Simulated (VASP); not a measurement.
# SrCo₂P₂: spin-polarised run without U

SrCo₂P₂, I4/mmm (no. 139), 5 atoms in the cell. LDA; PAW potentials Sr_sv, Co, P (LDA set).

Form of DFT+U: none; U: none; Moments started: antiparallel.

## Input

INCAR:
```
  PREC = Accurate
  ENCUT = 520
  EDIFF = 1E-6
  NELM = 200
  ALGO = Normal
  ISMEAR = 0
  SIGMA = 0.05
  LREAL = False
  LASPH = True
  LMAXMIX = 4
  LORBIT = 11
  LWAVE = False
  LCHARG = False
  GGA = CA
  VOSKOWN = 1
  ISPIN = 2
  MAGMOM = 0 3 -3 0 0
  ISIF = 2
  AMIX = 0.2
  BMIX = 1E-4
  AMIX_MAG = 0.8
  BMIX_MAG = 1E-4
```

KPOINTS:
```
k-points
0
Gamma
  8 8 8
```

POSCAR:
```
SrCo2P2
1.0
   -1.8970000000      1.8970000000      5.8050000000
    1.8970000000     -1.8970000000      5.8050000000
    1.8970000000      1.8970000000     -5.8050000000
Sr Co P
1 2 2
Direct
    0.0000000000      0.0000000000      0.0000000000
    0.2500000000      0.7500000000      0.5000000000
    0.7500000000      0.2500000000      0.5000000000
    0.6475000000      0.6475000000      0.0000000000
    0.3525000000      0.3525000000      0.0000000000
```

Commands:
```
cat potpaw_LDA.64/Sr_sv/POTCAR potpaw_LDA.64/Co/POTCAR potpaw_LDA.64/P/POTCAR > POTCAR
mpirun -np 4 vasp_std > vasp.out
```

## Result

- Gap (eV): 0.00
- Largest site moment (muB): 0.00

The moments started antiparallel.

Limits: The cell is the same for all forms and was relaxed for none; one set of starting moments was run, so another spin state or magnetic order may lie lower.

VASP 6.6.1 took 128 s on 4 cores (Intel Xeon Platinum 8488C (Sapphire Rapids)), a shared host.
